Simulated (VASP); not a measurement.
Relaxed, unreconstructed slabs of BN (wurtzite). All values below come from PBE GGA, VASP's PBE PAW potentials (set 64) (plane waves; VASP 6.6.1).

At this cut-off the stress carries a Pulay error, which pulls relaxed volumes low. Slab and bulk use different k-meshes, so the surface energy is good to a few per cent at best.

### Question
Order the faces (110) [32 atoms], (100) [28 atoms] by surface energy, lowest first.

### Answer
(100) [28 atoms] (1.95 J/m²), (110) [32 atoms] (2.18 J/m²)

The cell is a thin slab with vacuum, built from BN (wurtzite, a metastable high-pressure form).
